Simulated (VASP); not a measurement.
# LaP (CsCl type) (Pm-3m) in VASP: further runs, part 2 of 3

VASP 6.6.1. The steps go on from the part before.

### 3 Single point, PBE (9.65 Å³/atom)

Input file INCAR:

```
ALGO = Normal
EDIFF = 1E-6
ENCUT = 500
GGA = PE
GGA_COMPAT = F
ISIF = 2
ISMEAR = -1
LASPH = T
LCHARG = T
LELF = T
LMAXMIX = 6
LREAL = F
LVHAR = T
LWAVE = F
NBANDS = 15
NELM = 200
PREC = Accurate
SIGMA = 0.08
```

Input file KPOINTS:

```
k-points
0
Gamma
  11 11 11
```

Input file POSCAR:

```
LaP
1.0
    2.6827718833      0.0000000000      0.0000000000
    0.0000000000      2.6827718833      0.0000000000
    0.0000000000      0.0000000000      2.6827718833
La P
1 1
Direct
    0.0000000000      0.0000000000      0.0000000000
    0.5000000000      0.5000000000      0.5000000000
```

Potentials or basis: VASP PAW PBE potentials, release 64 (La, P).

Launch:

```console
$ cat potpaw_PBE.64/La/POTCAR potpaw_PBE.64/P/POTCAR > POTCAR
$ mpirun -np 1 vasp_std > vasp.out
```

OUTCAR:

```text
EDIFF = 1E-6
   ENCUT = 500
   GGA = PE
   ISIF = 2
   ISMEAR = -1
   LASPH = T
   LREAL = F
   NELM = 200
   PREC = Accurate

 ion  position               nearest neighbor table
   1  0.000  0.000  0.000-   2 2.32   2 2.32   2 2.32   2 2.32   2 2.32   2 2.32   2 2.32   2 2.32

   2  0.500  0.500  0.500-   1 2.32   1 2.32   1 2.32   1 2.32   1 2.32   1 2.32   1 2.32   1 2.32

  LATTYP: Found a simple cubic cell.
 ALAT       =     2.6827718833

  Lattice vectors:

 A1 = (   2.6827718833,   0.0000000000,   0.0000000000)
 A2 = (   0.0000000000,   2.6827718833,   0.0000000000)
 A3 = (   0.0000000000,   0.0000000000,   2.6827718833)

Analysis of symmetry for initial positions (statically):
=====================================================================
 Subroutine PRICEL returns:
 Original cell was already a primitive cell.

 Routine SETGRP: Setting up the symmetry group for a
 simple cubic supercell.

 Subroutine GETGRP returns: Found 48 space group operations
 (whereof 48 operations were pure point group operations)
 out of a pool of 48 trial point group operations.

The static configuration has the point symmetry O_h .

Analysis of symmetry for dynamics (positions and initial velocities):
=====================================================================
 Subroutine PRICEL returns:
 Original cell was already a primitive cell.

 Routine SETGRP: Setting up the symmetry group for a
 simple cubic supercell.

 Subroutine GETGRP returns: Found 48 space group operations
 (whereof 48 operations were pure point group operations)
 out of a pool of 48 trial point group operations.

The dynamic configuration has the point symmetry O_h .

 Subroutine INISYM returns: Found 48 space group operations
 (whereof 48 operations are pure point group operations),
 and found     1 'primitive' translations
[... 120 lines left out ...]
   GGA     = PE    functional components
   LHFCALC =     F    Hartree Fock is set to
   AEXX    =    0.0000 exact exchange contribution
   IVDW    =     0    specifies the selected vdW correction
   LEPSILON=     F    determine dielectric tensor
   LRPA    =     F    only Hartree local field effects (RPA)
 non-spin polarized calculation
  energy-cutoff  :      500.00
  volume of cell :       19.31
 maximum number of plane-waves:       503
 NGX is ok and might be reduce to    20
   NGX =  9   NGY =  9   NGZ =  9

 number of electron      15.9999995 magnetization

 Free energy of the ion-electron system (eV)
  ---------------------------------------------------
  ext. energy  EPLUGINS =         0.00000000
  ---------------------------------------------------
  free energy    TOTEN  =         2.40104649 eV

  energy without entropy =        2.42276893  energy(sigma->0) =        2.41190771

 E-fermi :  23.6850     XC(G=0): -15.0142

 val. band max:       23.6793127055   @ k =   0.3636   0.1818   0.1818
 cond. band min:      23.7236427796   @ k =   0.3636   0.1818   0.0909
 fundamental gap:      0.0443300741
 Fermi energy:        23.6850410351

 k-point     1 :       0.0000    0.0000    0.0000
  band No.  band energies     occupation
      1     -11.3738      2.00000
      2       9.0967      2.00000
      3       9.0967      2.00000
      4       9.0967      2.00000
      5      13.4546      2.00000
      6      18.0624      2.00000
      7      18.0624      2.00000
      8      26.9192      0.00000
      9      26.9192      0.00000
     10      26.9192      0.00000
     11      27.6356      0.00000
     12      27.6356      0.00000
     13      27.6356      0.00000
     14      29.6326      0.00000
[... 401 lines left out ...]
      2       3.1859      2.00000
      3       8.7620      2.00000
      4       9.0900      2.00000
      5      17.2838      2.00000
      6      20.2019      2.00000
      7      20.9273      2.00000
      8      22.1281      2.00000
      9      24.8855      0.00000
     10      25.4277      0.00000
     11      26.8664      0.00000
     12      27.2180      0.00000
     13      28.1818      0.00000
     14      28.5517      0.00000
     15      30.4556      0.00000

 [... further k-points ...]

------------------------ aborting loop because EDIFF is reached ----------------------------------------

  FORCE on cell =-STRESS in cart. coord.  units (eV):
  Direction    XX          YY          ZZ          XY          YZ          ZX
  --------------------------------------------------------------------------------------
  -------------------------------------------------------------------------------------
  Total       39.9659924     39.9659924     39.9659924      0.0000000      0.0000000      0.0000000
  in kB     3316.2704849   3316.2704849   3316.2704849      0.0000000      0.0000000      0.0000000
  external PRESSURE =    3316.2704849 kB  Pullay stress =       0.0000000 kB

 VOLUME and BASIS-vectors are now :
 -----------------------------------------------------------------------------
  energy-cutoff  :      500.00
  volume of cell :       19.31
      direct lattice vectors                 reciprocal lattice vectors
     2.682771883  0.000000000  0.000000000     0.372748800  0.000000000  0.000000000
     0.000000000  2.682771883  0.000000000     0.000000000  0.372748800  0.000000000
     0.000000000  0.000000000  2.682771883     0.000000000  0.000000000  0.372748800

 POSITION                                       TOTAL-FORCE (eV/Angst)
 -----------------------------------------------------------------------------------
      0.00000      0.00000      0.00000         0.000000      0.000000      0.000000
      1.34139      1.34139      1.34139         0.000000      0.000000      0.000000
 -----------------------------------------------------------------------------------
    total drift:                               -0.000000      0.000000      0.000000

  FREE ENERGIE OF THE ION-ELECTRON SYSTEM (eV)
  ---------------------------------------------------
  free  energy   TOTEN  =         2.4010464907 eV

  energy  without entropy=        2.4227689264  energy(sigma->0) =        2.41190771
```

OSZICAR:

```text
N       E                     dE             d eps       ncg     rms          rms(c)
DAV:   1     0.106267989515E+03    0.10627E+03   -0.57948E+03  1952   0.168E+03
DAV:   2     0.988389049738E+01   -0.96384E+02   -0.84037E+02  1895   0.259E+02
DAV:   3     0.221103966489E+01   -0.76729E+01   -0.69430E+01  2734   0.804E+01
DAV:   4     0.188084504064E+01   -0.33019E+00   -0.32485E+00  2371   0.163E+01
DAV:   5     0.186732709025E+01   -0.13518E-01   -0.13515E-01  2595   0.240E+00    0.274E+01
DAV:   6     0.222858754348E+01    0.36126E+00   -0.18558E-01  2714   0.419E+00    0.161E+01
DAV:   7     0.240125199064E+01    0.17266E+00   -0.88652E-02  2499   0.260E+00    0.153E+00
DAV:   8     0.240118854682E+01   -0.63444E-04   -0.41213E-03  2974   0.715E-01    0.216E-01
DAV:   9     0.240108879415E+01   -0.99753E-04   -0.70771E-04  2668   0.218E-01    0.122E-01
DAV:  10     0.240104518226E+01   -0.43612E-04   -0.11146E-04  2454   0.953E-02    0.393E-02
DAV:  11     0.240104690485E+01    0.17226E-05   -0.26478E-05  2555   0.581E-02    0.866E-03
DAV:  12     0.240104649075E+01   -0.41410E-06   -0.34455E-06  2167   0.180E-02
   1 F= 0.24010465E+01 E0= 0.24119077E+01  d E =-.217224E-01
```

It took 25 s on 1 thread of Intel Xeon 8259CL, shared host; peak memory 0.15 GiB.

What came out:

| Quantity | Value |
| --- | --- |
| Free energy | 2.4010 eV |
| Pressure | 331.6 GPa |
| Band gap on the k mesh | zero (bands 8 and 9 overlap by 5.63 eV) |

Caveat: the cell stands under pressure; spin-orbit coupling is left out, which moves the levels of the heavy elements.

### 4 Single point, PBE (10.86 Å³/atom)

This run uses another cell than the first one, of 10.86 Å³/atom.

Input file INCAR:

```
SYSTEM = LaP
ALGO = Normal
EDIFF = 1E-6
ENCUT = 500
GGA = PE
GGA_COMPAT = .False.
ISIF = 2
ISMEAR = -1
LASPH = .True.
LCHARG = .True.
LELF = .True.
LMAXMIX = 6
LREAL = .False.
LVHAR = .True.
LWAVE = .False.
NBANDS = 15
NELM = 200
PREC = Accurate
SIGMA = 0.08
```

Input file KPOINTS:

```
k-points
0
Gamma
  11 11 11
  0 0 0
```

Input file POSCAR:

```
LaP
1.0
    2.7901951977      0.0000000000      0.0000000000
    0.0000000000      2.7901951977      0.0000000000
    0.0000000000      0.0000000000      2.7901951977
La P
1 1
Direct
    0.0000000000      0.0000000000      0.0000000000
    0.5000000000      0.5000000000      0.5000000000
```

Launch:

```console
$ cat potpaw_PBE.64/La/POTCAR potpaw_PBE.64/P/POTCAR > POTCAR
$ mpirun -np 1 vasp_std > vasp.out
```

It took 21 s on 1 thread of Intel Xeon 8259CL, shared host; peak memory 0.15 GiB.

The run converged. Its results:

```
Free energy            : -1.8279 eV
Pressure               : 236.5 GPa
Band gap on the k mesh : zero (bands 8 and 9 overlap by 4.28 eV)
```

Levels at points of the mesh, in eV from the Fermi level:
```tsv
k point	band 6	band 7	band 8	band 9	band 10	band 11
(0.00, 0.00, 0.00)	-4.59	-4.59	2.51	2.51	2.51	4.04
```

Caveat: the cell stands under pressure; spin-orbit coupling is left out, which moves the levels of the heavy elements.

### 5 Single point, PBE (13.27 Å³/atom)

This run uses another cell than the first one, of 13.27 Å³/atom.

Input file INCAR:

```
PREC = Accurate
ENCUT = 500
EDIFF = 1E-6
ISMEAR = -1
SIGMA = 0.08
LREAL = F
LASPH = T
NELM = 200
ALGO = Normal
ISIF = 2
LWAVE = F
LCHARG = F
GGA = PE
NBANDS = 15
GGA_COMPAT = F
LMAXMIX = 6
```

Input file KPOINTS:

```
regular mesh
0
Gamma
  11 11 11
```

Input file POSCAR:

```
LaP
1.0
    2.9832156280      0.0000000000      0.0000000000
    0.0000000000      2.9832156280      0.0000000000
    0.0000000000      0.0000000000      2.9832156280
La P
1 1
Direct
    0.0000000000      0.0000000000      0.0000000000
    0.5000000000      0.5000000000      0.5000000000
```

Potentials or basis: VASP PAW PBE potentials, release 64 (La, P).

Launch:

```console
$ cat potpaw_PBE.64/La/POTCAR potpaw_PBE.64/P/POTCAR > POTCAR
$ mpirun -np 1 vasp_std > vasp.out
```

OUTCAR:

```text
PREC = Accurate
   ENCUT = 500
   EDIFF = 1E-6
   ISMEAR = -1
   LREAL = F
   LASPH = T
   NELM = 200
   ISIF = 2
   GGA = PE

 ion  position               nearest neighbor table
   1  0.000  0.000  0.000-   2 2.58   2 2.58   2 2.58   2 2.58   2 2.58   2 2.58   2 2.58   2 2.58

   2  0.500  0.500  0.500-   1 2.58   1 2.58   1 2.58   1 2.58   1 2.58   1 2.58   1 2.58   1 2.58

  LATTYP: Found a simple cubic cell.
 ALAT       =     2.9832156280

  Lattice vectors:

 A1 = (   2.9832156280,   0.0000000000,   0.0000000000)
 A2 = (   0.0000000000,   2.9832156280,   0.0000000000)
 A3 = (   0.0000000000,   0.0000000000,   2.9832156280)

Analysis of symmetry for initial positions (statically):
=====================================================================
 Subroutine PRICEL returns:
 Original cell was already a primitive cell.

 Routine SETGRP: Setting up the symmetry group for a
 simple cubic supercell.

 Subroutine GETGRP returns: Found 48 space group operations
 (whereof 48 operations were pure point group operations)
 out of a pool of 48 trial point group operations.

The static configuration has the point symmetry O_h .

Analysis of symmetry for dynamics (positions and initial velocities):
=====================================================================
 Subroutine PRICEL returns:
 Original cell was already a primitive cell.

 Routine SETGRP: Setting up the symmetry group for a
 simple cubic supercell.

 Subroutine GETGRP returns: Found 48 space group operations
 (whereof 48 operations were pure point group operations)
 out of a pool of 48 trial point group operations.

The dynamic configuration has the point symmetry O_h .

 Subroutine INISYM returns: Found 48 space group operations
 (whereof 48 operations are pure point group operations),
 and found     1 'primitive' translations

----------------------------------------------------------------------------------------

                                     Primitive cell

  volume of cell :      26.5494

[... 118 lines left out ...]
   LRPA    =     F    only Hartree local field effects (RPA)
 non-spin polarized calculation
  energy-cutoff  :      500.00
  volume of cell :       26.55
 maximum number of plane-waves:       693
 NGX is ok and might be reduce to    24
   NGX = 11   NGY = 11   NGZ = 11

 number of electron      15.9999999 magnetization

 Free energy of the ion-electron system (eV)
  ---------------------------------------------------
  ext. energy  EPLUGINS =         0.00000000
  ---------------------------------------------------
  free energy    TOTEN  =        -7.14342391 eV

  energy without entropy =       -7.11394333  energy(sigma->0) =       -7.12868362

 E-fermi :  16.8577     XC(G=0): -13.2863

 val. band max:       16.8339301584   @ k =   0.0909   0.0909   0.0909
 cond. band min:      16.8917894438   @ k =   0.4545   0.2727   0.0909
 fundamental gap:      0.0578592854
 Fermi energy:        16.8576508192

 k-point     1 :       0.0000    0.0000    0.0000
  band No.  band energies     occupation
      1     -15.5650      2.00000
      2       2.5594      2.00000
      3       2.5594      2.00000
      4       2.5594      2.00000
      5       5.6905      2.00000
      6      13.7679      2.00000
      7      13.7679      2.00000
      8      18.4695      0.00000
      9      18.4695      0.00000
     10      18.4695      0.00000
     11      20.8572      0.00000
     12      20.8572      0.00000
     13      20.8572      0.00000
     14      21.9460      0.00000
[... 401 lines left out ...]
      2      -1.0328      2.00000
      3       2.3294      2.00000
      4       2.5865      2.00000
      5       8.7739      2.00000
      6      14.0947      2.00000
      7      14.7805      2.00000
      8      16.3578      1.99614
      9      16.9487      0.48525
     10      18.9127      0.00000
     11      20.1968      0.00000
     12      20.3746      0.00000
     13      20.9520      0.00000
     14      21.3382      0.00000
     15      22.3816      0.00000

 [... further k-points ...]

------------------------ aborting loop because EDIFF is reached ----------------------------------------

  FORCE on cell =-STRESS in cart. coord.  units (eV):
  Direction    XX          YY          ZZ          XY          YZ          ZX
  --------------------------------------------------------------------------------------
  -------------------------------------------------------------------------------------
  Total       21.2666354     21.2666354     21.2666354     -0.0000000     -0.0000000     -0.0000000
  in kB     1283.3804864   1283.3804864   1283.3804864     -0.0000000     -0.0000000     -0.0000000
  external PRESSURE =    1283.3804864 kB  Pullay stress =       0.0000000 kB

 VOLUME and BASIS-vectors are now :
 -----------------------------------------------------------------------------
  energy-cutoff  :      500.00
  volume of cell :       26.55
      direct lattice vectors                 reciprocal lattice vectors
     2.983215628  0.000000000  0.000000000     0.335208756  0.000000000  0.000000000
     0.000000000  2.983215628  0.000000000     0.000000000  0.335208756  0.000000000
     0.000000000  0.000000000  2.983215628     0.000000000  0.000000000  0.335208756

 POSITION                                       TOTAL-FORCE (eV/Angst)
 -----------------------------------------------------------------------------------
      0.00000      0.00000      0.00000         0.000000      0.000000      0.000000
      1.49161      1.49161      1.49161         0.000000      0.000000      0.000000
 -----------------------------------------------------------------------------------
    total drift:                               -0.000000      0.000000      0.000000

  FREE ENERGIE OF THE ION-ELECTRON SYSTEM (eV)
  ---------------------------------------------------
  free  energy   TOTEN  =        -7.1434239065 eV

  energy  without entropy=       -7.1139433321  energy(sigma->0) =       -7.12868362
```

stdout:

```text
POSCAR found type information on POSCAR LaP
 POSCAR found :  2 types and       2 ions
 scaLAPACK will be used
 LDA part: xc-table for (Slater+PW92), standard interpolation
 POSCAR, INCAR and KPOINTS ok, starting setup
 FFT: planning ... GRIDC
 FFT: planning ... GRID_SOFT
 FFT: planning ... GRID
 WAVECAR not read
 entering main loop
```

Wall time 27 s (1 thread of Intel Xeon 8259CL, shared host); peak memory 0.17 GiB.

What came out:

```yaml
Free_energy: -7.1434 eV
Pressure: 128.3 GPa
Band_gap_on_the_k_mesh: zero (bands 8 and 9 overlap by 2.95 eV)
```

Caveat: the cell stands under pressure; spin-orbit coupling is left out, which moves the levels of the heavy elements.

(Part 2 of 3 ends here.)
